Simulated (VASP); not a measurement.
**NaScSe2 (a cell with a defect): single point with PBE**

Crystal: NaScSe2 (a cell with a defect).

```xyz
4
Lattice="1.9335 3.3594 0.0040 -1.9240 3.3539 0.0010 0.0021 -2.2327 6.7814" Properties=species:S:1:pos:R:3 pbc="T T T"
Na   -1.8010    3.4795    0.2035
Se   -0.0481    2.1184    3.3966
Se    0.1696    4.6475    1.8715
Sc   -0.1202   -0.0263    5.1108
```

The cell was built by a generator and needn't be a form met in nature.

```yaml
Program: VASP 6.6.1
Task: single point
Functional: PBE
Potentials_or_basis: VASP PAW PBE potentials, release 64 (Na_pv, Se, Sc_sv)
Cutoff: 520 eV
k_mesh: 4 × 4 × 2
Occupations: fermi-dirac, width 0.05 eV
Spin: no spin polarisation
Dipole_correction: no
Further_INCAR_settings: ALGO = Normal; EDIFF = 1e-06; NBANDS = 23
```

- Pressure: 8.2 GPa
- Largest force: 3.624 eV/Å
- Band gap on the k mesh: none (metal or under the smearing width)

Forces in eV/Å, atoms in the order of the input:
```
Na  -0.219 -0.113  1.213
Se  -0.825 -0.671  3.465
Se   0.552  0.444 -2.893
Sc   0.492  0.339 -1.785
```

Stress tensor (GPa, compression positive):
```
 7.58 -1.14 -0.29
-1.14  8.06  0.12
-0.29  0.12  8.82
```

Levels at points of the mesh, in eV from the Fermi level:
| k point | band 11 | band 12 | band 13 | band 14 | band 15 | band 16 | band 17 | band 18 | band 19 | band 20 |
| --- | --- | --- | --- | --- | --- | --- | --- | --- | --- | --- |
| (0.00, 0.00, 0.00) | -3.37 | -2.15 | -1.86 | -0.94 | -0.13 | 0.02 | 0.84 | 1.05 | 1.22 | 1.88 |
| (0.50, 0.00, 0.00) | -4.87 | -3.65 | -1.53 | -0.69 | -0.36 | 0.30 | 0.70 | 1.41 | 1.85 | 2.15 |
| (0.00, 0.50, 0.00) | -4.91 | -3.53 | -1.69 | -0.93 | -0.50 | 0.39 | 0.65 | 1.22 | 1.96 | 2.28 |
| (0.50, 0.50, 0.00) | -4.56 | -3.73 | -1.87 | -1.57 | -0.34 | 0.02 | 0.34 | 1.81 | 2.03 | 2.33 |
| (0.00, 0.00, 0.50) | -3.43 | -2.92 | -2.11 | -0.97 | -0.40 | 0.52 | 1.10 | 1.16 | 1.22 | 1.83 |
| (0.50, 0.00, 0.50) | -4.89 | -3.64 | -1.48 | -0.59 | -0.35 | -0.04 | 0.52 | 1.76 | 2.03 | 2.30 |
| (0.00, 0.50, 0.50) | -4.80 | -3.53 | -1.87 | -1.17 | -0.59 | 0.15 | 0.56 | 1.84 | 2.04 | 2.47 |
| (0.50, 0.50, 0.50) | -4.67 | -3.80 | -1.53 | -1.15 | -0.38 | 0.17 | 0.49 | 1.15 | 1.91 | 2.16 |

Wall time 95 s on 1 thread of Intel(R) Xeon(R) Platinum 8259CL CPU @ 2.50GHz (Skylake/Cascade Lake), on a shared host, peak memory 0.22 GiB.

Caveat: the k mesh is coarse (spacing up to 0.48 Å⁻¹), so the values aren't converged.
